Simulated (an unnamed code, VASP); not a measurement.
# Cross-check of Ag2Ir (Ag-Ir-Ag stack, (100) layers) between VASP and the unnamed code, part 2 of 2

Aim: how closely do two programs agree when they are given the same cell, functional and k mesh? The cell is taken from a series of runs on this material, whose earlier steps may have relaxed, scaled, displaced or heated it; both programs get it as it stands.

VASP 6.6.1 and the unnamed code.

So far: The starting structure; VASP: zone-centre phonons, PBE.

## 3. The unnamed code: zone-centre phonons, PBE

Level of this step: the unnamed code beside VASP: Kohn-Sham DFT, plane waves, PBE (unnamed code).

The unnamed code runs on its PAW soft_1 files.

The same cell, functional, mesh and smearing now go to the unnamed code, which takes its cutoff from its data sets.

input.yaml reads:

```yaml
crystal:
  lattice:
    - [2.7188398556, 0.0, 0.0]
    - [0.0, 2.7188398556, 0.0]
    - [0.0, 0.0, 32.5454126111]
  atoms:
    - { symbol: Ag, position: [0.0, 0.0, 0.1620098765] }
    - { symbol: Ir, position: [0.5, 0.5, 0.2279891206] }
    - { symbol: Ag, position: [0.0, 0.0, 0.2939683647] }
  periodic: [true, true, false]
kpoints:
  mp_grid: { grid: [6, 6, 1] }
hamiltonian:
  xc: pbe
  pseudopotentials: { kind: paw, paw: { folder: soft_1 } }
scf:
  occupations: { method: methfessel_paxton, width: 0.2 }
output:
  eigenvalues: true
phonons:
  method: dfpt
  qmesh: [2, 2, 1]
  temperatures: { t_max: 1000, t_step: 50 }
  qpath:
    path: [[0.0, 0.0, 0.0], [0.0, 0.5, 0.0], [0.5, 0.5, 0.0], [0.0, 0.0, 0.0]]
    npoints: 10
```

The run is started by

```console
$ dft run input.yaml --threads 4 --pin off --max-ram 12288MiB --backend cpu --events-out ev --progress --plain --runs-dir out
```

Numbers of over 12 decimals in the logs are rounded to 6 here.

What it wrote:

```text
Warning: crystal.symmetry: narrowed to the stabiliser of the run's FFT grids — unitary ops 16 → 8. A phonons.method: dfpt run fills in the rows of the dynamical matrix that it does not solve by its symmetry operations, which is exact only for operations that map its FFT grids onto themselves: filled in by any other, the frequencies could depend on the order in which like atoms are typed, or, by more than the grids' own error, on where the crystal sits among the grids' points. Excluded: 8 operations. The run can therefore solve more perturbations, solve them on more k-points, or both, and cost more. [rest of the remark cut]
Engine: dft, aarch64-unknown-linux-gnu
Pseudopotentials: kind: paw
Pseudopotential: Ag, paw, valence charge 19, recommended cutoff 420 eV (normal), soft_1/Ag.paw
Pseudopotential: Ir, paw, valence charge 17, recommended cutoff 420 eV (normal), soft_1/Ir.paw
Functional definition: PBE
  parameter kappa = 0.804
  parameter beta = 0.066725
  exchange = pbe_x(kappa = kappa, mu = beta*pi^2/3)
  correlation = pbe_c(beta = beta)
Crystal: 3 atoms, lattice volume = 240.579 Å³
Basis set: ecut = 420 eV, 4801 PW (Γ), exchange–correlation on 40×40×450 points (8 copies of the dense FFT grid, shifted against one another)
Bands: 33, of which v1, the nominal top of the filled ones, is band 28 counted from 1 (27 counted from 0)
Symmetry: 16 space group operations
k-points: 10 of 36 (irreducible under 8 space group operations)
Non-local potential: Ag, projectors of the file, l = 0: 3, l = 1: 2, l = 2: 2, l = 3: 1
Non-local potential: Ir, projectors of the file, l = 0: 3, l = 1: 2, l = 2: 2, l = 3: 1
PAW form: soft (Blöchl's): semilocal exchange-correlation on the pseudo side does not see the compensation charge
PAW one-centre angular grid: Ag, 590 points (default); XC on 64 Gauss nodes
PAW one-centre angular grid: Ir, 590 points (default); XC on 64 Gauss nodes
Initial density: superposition of atomic densities (neutral atoms: chi_scale 0, normalization atom)
Initial wavefunctions: pseudopotential atomic-orbital guess
Functional: x = pbe(κ = 0.804, μ = 0.219515), c = pbe(β = 0.066725)
SCF iter   1: F=—  HF=-27117.995093 eV  |F-HF|=—  |Δ(HF+E_count)|=         —  Δρ=5.00e-2  dr2=2.41e1  ethr=3.10e-3  ⟨swp⟩=14.7  Hψ=2397  notcnv=0
preconditioner: auto → LDOS  [metal: Δε(μ)=0.077 eV  Ē_g=7.480 eV  σ=0.200 eV  W_gap=0.32  n_scr=22 (ndim 8)  ℏωp=13.3 eV  f_vac=0.750  D(μ)=3.17/eV (n_scr^D=16)  β→1.0]
SCF iter   2: F=—  HF=-27116.524971 eV  |F-HF|=—  |Δ(HF+E_count)|=    1.47e0  S|Δr|=    0.00e0  Δρ=2.62e-2  dr2=2.51e0  ethr=3.10e-3  ⟨swp⟩=4.1  Hψ=854  notcnv=0  defer=8
SCF iter   3: F=—  HF=-27116.253762 eV  |F-HF|=—  |Δ(HF+E_count)|=   2.71e-1  S|Δr|=    0.00e0  Δρ=1.19e-2  dr2=2.57e0  ethr=3.10e-3  ⟨swp⟩=3.6  Hψ=771  notcnv=0  defer=7
SCF iter   4: F=—  HF=-27115.988566 eV  |F-HF|=—  |Δ(HF+E_count)|=   2.65e-1  S|Δr|=    0.00e0  Δρ=6.68e-3  dr2=2.74e-1  ethr=3.10e-3  ⟨swp⟩=2.8  Hψ=580  notcnv=0  defer=7
SCF iter   5: F=—  HF=-27115.972639 eV  |F-HF|=—  |Δ(HF+E_count)|=   1.59e-2  S|Δr|=    0.00e0  Δρ=2.48e-3  dr2=2.99e-2  ethr=4.98e-4  ⟨swp⟩=2.7  Hψ=563  notcnv=0  defer=6
SCF iter   6: F=—  HF=-27115.972134 eV  |F-HF|=—  |Δ(HF+E_count)|=   5.05e-4  S|Δr|=    0.00e0  Δρ=4.46e-4  dr2=3.04e-4  ethr=5.44e-5  ⟨swp⟩=3.0  Hψ=590  notcnv=0  defer=6
SCF iter   7: F=—  HF=-27115.972633 eV  |F-HF|=—  |Δ(HF+E_count)|=   4.99e-4  S|Δr|=    0.00e0  Δρ=1.67e-4  dr2=5.02e-5  ethr=5.52e-7  ⟨swp⟩=3.3  Hψ=794  notcnv=0  defer=6
SCF iter   8: F=—  HF=-27115.972676 eV  |F-HF|=—  |Δ(HF+E_count)|=   4.24e-5  S|Δr|=    0.00e0  Δρ=6.85e-5  dr2=1.28e-5  ethr=9.13e-8  ⟨swp⟩=4.0  Hψ=828  notcnv=0  defer=6
SCF iter   9: F=—  HF=-27115.972675 eV  |F-HF|=—  |Δ(HF+E_count)|=   5.64e-7  S|Δr|=    0.00e0  Δρ=1.81e-5  dr2=3.59e-6  ethr=2.33e-8  ⟨swp⟩=3.3  Hψ=632  notcnv=0  defer=6
SCF iter  10: F=—  HF=-27115.972505 eV  |F-HF|=—  |Δ(HF+E_count)|=   1.70e-4  S|Δr|=    0.00e0  Δρ=3.87e-6  dr2=7.29e-8  ethr=6.53e-9  ⟨swp⟩=2.0  Hψ=465  notcnv=0  defer=6
SCF iter  11: F=—  HF=-27115.972505 eV  |F-HF|=—  |Δ(HF+E_count)|=   7.32e-8  S|Δr|=    0.00e0  Δρ=2.33e-6  dr2=2.24e-8  ethr=1.33e-10  ⟨swp⟩=3.2  Hψ=719  notcnv=0  defer=6
SCF iter  12: F=—  HF=-27115.972505 eV  |F-HF|=—  |Δ(HF+E_count)|=   3.98e-9  S|Δr|=    0.00e0  Δρ=7.65e-7  dr2=2.04e-9  ethr=4.07e-11  ⟨swp⟩=2.4  Hψ=528  notcnv=0  defer=6
SCF iter  13: F=—  HF=-27115.972505 eV  |F-HF|=—  |Δ(HF+E_count)|=   3.37e-9  S|Δr|=    0.00e0  Δρ=1.79e-7  dr2=4.86e-11  ethr=3.72e-12  ⟨swp⟩=3.3  Hψ=716  notcnv=0  defer=6
SCF iter  14: F=-27115.972505 eV  HF=-27115.972505 eV  |F-HF|=5.46e-11  |Δ(HF+E_count)|=   1.28e-9  S|Δr|=    0.00e0  Δρ=3.49e-8  dr2=3.42e-12  ethr=1.00e-12  ⟨swp⟩=17.6  Hψ=2690  notcnv=0
SCF 1 converged in 14 iterations: F = -27115.972505 eV  dr2 = 3.42e-12
  greatest PAW one-centre occupation: 1.001 electrons in one spin orbital (limit 2), on the Ag atom at site 2 (counted from 0), in its partial waves of l = 0
phonons: the bands overlap, so this run is a metal and interpolates without the dipole-dipole term. If the crystal is really an insulator or semiconductor, its LO-TO splitting is missing
NSCF: frozen V_eff on 10 k-points
WARN: eigensolver did not converge (k=2): 1 band(s) unlocked after 2 eigensolves, warm-restarted (20 sweeps on the last) at ethr=2.35e-12 eV (storage-precision floor; scheduled 1.00e-12 eV) (lowest unlocked band 32, counted from 0; max residual 3.38e-5 eV among the unlocked bands, 3.38e-5 eV over every band; other slots of this pass that fall short are told together in one closing line; warning suppressed until the next SCF loop or pass starts)
WARN: eigensolver did not converge in 4 slots of this pass, the one above among them; of largest residual over every band (k=7): 1 band(s) unlocked (lowest unlocked band 32, counted from 0; max residual 3.29e-4 eV among the unlocked bands, 3.29e-4 eV over every band); of lowest unlocked band (k=2): band 32
NSCF: frozen V_eff on 16 k-points
DFPT response loops at q = (0, 0, 0) (fractional): preconditioner auto → none (partly filled bands, converged f_vac=0.751); β = 0.50; Broyden in place of MSR1
NSCF: frozen V_eff on 32 k-points
DFPT response loops at q = (0, -0.5, 0) (fractional): mixed as the last ones told, above
NSCF: frozen V_eff on 32 k-points
DFPT response loops at q = (-0.5, -0.5, 0) (fractional): mixed as the last ones told, above
SCF converged after 14 iterations
Stability not checked: this state was not tested for a lower state beside it, because cold or Methfessel-Paxton smearing, or corrected tetrahedra, fill the levels in a way that the test cannot read (fill_not_monotonic; see scf.lower_state_search)
Free energy (F): -27115.972505 eV
Harris-Foulkes:  -27115.972505 eV  (|F-HF|=5.46e-11)
Internal energy: -27115.973456 eV  (E = F + TS)
E sigma→0 (E₀):  -27115.972743 eV
Entropy (-TS):   0.000951 eV (0.317 meV/atom)
Fermi energy:    -4.508188 eV
Step filling:    the computed levels leave a gap of 0.0000 eV = 0.0 smearing widths at the electron count; against every level under it full and every level over it empty, smearing changes F+E_penalty+E_count by -0.851 meV and its σ→0 estimate by -1.088 meV
--- Per-component energies (eV) ---
  E_band       = -1864.020573
  E_kinetic    = 1475.731449
  E_local      = -228870.374901  (includes V_loc(G=0)·N_el)
  E_nonlocal   = 254.633794
  E_hartree    = 113607.486013
  E_xc         = -546.294238
  E_vxc        = -656.411617  (∫ρ·V_xc dr)
  E_paw        = -17176.992084  (= ΣΔE_a)
  E_vpaw       = -1282.572230  (= ΣTr[D̂ρ^β])
  E_aug_tail   = 0.001149  (compensation charges beyond the density's cutoff)
  E_ewald      = 104139.835362
  E_smearing   = 0.000951  (= −TS)
  E_closure    = 0.000000  (closes the sum)
  Σ components = -27115.972505   (vs F -27115.972505, Δ=0.00e0)
--- Band table (eV; the first three rows and the last of 10) ---
  k-point 0: bands = [... 24 lower, -7.3251, -7.3113, -5.2004, -4.5052, -4.5052, -3.6025, -3.4129, -0.2437, ... 1 higher]
  k-point 1: bands = [... 24 lower, -7.5886, -7.1663, -5.3867, -4.4349, -4.3881, -3.9711, -1.9784, 0.2964, ... 1 higher]
  k-point 2: bands = [... 24 lower, -7.6158, -5.5502, -5.2887, -4.8816, -4.3360, -2.6750, 0.0688, 1.5044, ... 1 higher]
  k-point 9: bands = [... 24 lower, -6.3418, -4.7720, -1.8079, -0.6157, -0.6157, 2.3798, 2.3798, 4.1430, ... 1 higher]
--- Phonons (Γ-DFPT): 6 representative perturbations + reference (Σ response iterations 28) ---
  ASR residual: 6.638e-5 → 0.000e0 eV/Å²; symmetrization residual: 2.081e-5 eV/Å²
  The last average, over the group as it would stand without the narrowing to the FFT grids, took up to 8.631e-6 eV/Å² of the zone centre's force constants
  ASR residual per site (eV/Å²): 4.86e-5 6.64e-5 5.79e-5
  Γ frequencies (cm⁻¹): 0.00 0.00 0.00 63.70 63.70 89.49 89.49 102.60 150.46
--- Phonons (arbitrary-q DFPT): 3 irreducible q on the 2×2×1 mesh ---
  q = [0.0000, 0.0000, 0.0000] (star 1, of the zone-centre solve; hermiticity 4.92e-6, symmetrization 1.29e-12, taken by the last average 1.02e-6): -0.00 -0.00 0.00 63.70 63.70 89.49 89.49 102.60 150.46
  q = [0.0000, -0.5000, 0.0000] (star 2, 9 solved perturbations on 16 of 36 k-point pairs; hermiticity 2.08e-6, symmetrization 3.17e-8, taken by the last average 6.00e-7): -53.32 38.03 42.23 94.80 98.00 114.40 135.51 193.51 197.50
  q = [-0.5000, -0.5000, 0.0000] (star 1, 6 solved perturbations in 78 linear systems a pass and spin channel, the states on 16 of 36 k-point pairs; hermiticity 2.39e-6, symmetrization 1.96e-9, taken by the last average 4.64e-7): 79.77 86.32 86.32 93.35 163.38 188.46 188.46 191.75 191.75
  sum rule: each row above includes the acoustic sum rule's correction from the zone centre's row sums; it moved no ω² by more than (0.38 cm⁻¹)²
  mesh force constants: q→R imaginary residual 9.80e-18; ASR residual 6.638e-5 → 0.000e0 eV/Å²; symmetrization residual 4.441e-15 eV/Å²
  interpolated dispersion: 31 rows × 9 modes
  density of states and harmonic sums: on the 24×24×1 q-mesh, interpolated from the force constants of a 2×2×1 supercell (no non-analytic term)
  largest difference from the sums on the solved wave vectors: F 1.65e-1 eV, S 2.33e-4 and C_V 6.81e-5 eV/K
  zero-point energy: 0.059879 eV/cell   skipped modes (ω ≤ 0): 42, of them read as no rigid motion or as one in doubt: 39 (4.549e-1 modes/cell left out, lowest -53.32 cm⁻¹)   left out of the sums: 5.11e-2 of the cell's modes: C_V's classical limit lies that fraction below 3 k_B per atom; for a crystal, a wire or a layer, F and S can be off by more, and a phonons.interpolated_qmesh denser along its periods is the remedy for the sampling
```

It took 92 s on 4 threads of Arm Neoverse V1, shared host; peak memory 0.9 GiB.

## 4. Differences

Known differences besides the potentials themselves: the unnamed code cuts the interaction across the vacuum, VASP repeats the sheet without a dipole correction; VASP's run holds the zone centre alone; the data sets hold 55 valence electrons in the unnamed code (on its PAW soft_1 files) and 31 in VASP; the cutoff is 420 eV in the unnamed code and 500 eV in VASP. Total energies have different zeros and are not compared.

Compared:

| quantity | unnamed code | VASP | difference |
| --- | --- | --- | --- |
| optical mode 1 to 2 (cm⁻¹) | 63.7 | 63.7 | +0.06 % |
| optical mode 3 to 4 (cm⁻¹) | 89.5 | 89.3 | +0.26 % |
| optical mode 5 (cm⁻¹) | 102.6 | 102.4 | +0.22 % |
| optical mode 6 (cm⁻¹) | 150.5 | 150.5 | -0.05 % |

Modes are paired by rising frequency, not by their patterns, so a pair may set unlike modes beside each other; they are those without the splitting of longitudinal modes. Where the cell holds vacuum, a pressure given here is an average over it and none of the material.

## 5. Outcome

```yaml
r_m_s_difference_of_the_optical_zone_centre_modes_each_program_s_sorted_by_frequency_zone_centre_phonons_pbe: 0.17 cm⁻¹
```

**Reading.** The r.m.s. difference of the optical zone-centre modes, each program's sorted by frequency is 0.17 cm⁻¹ (zone-centre phonons, PBE). The data sets hold unlike numbers of valence electrons (55 in the unnamed code and 31 in VASP), so part of the differences may come from the potentials. How closely two codes agree says nothing of how well the functional describes the real material.

[Lines on the potential files, build, host, timing and source positions are cut from VASP's logs without a mark.]

[Logs are printed without paths, hosts, clocks, repeated set-up lines and the standing remarks that a program may print on its own settings, such as how far it seeks lower states.]

[Hosts, paths, dates, database ids (printed as entryN), source tags and the programs' standing remarks are cut or masked in the printed files.]

[VASP runs that did not converge can be left out without a line of their own.]
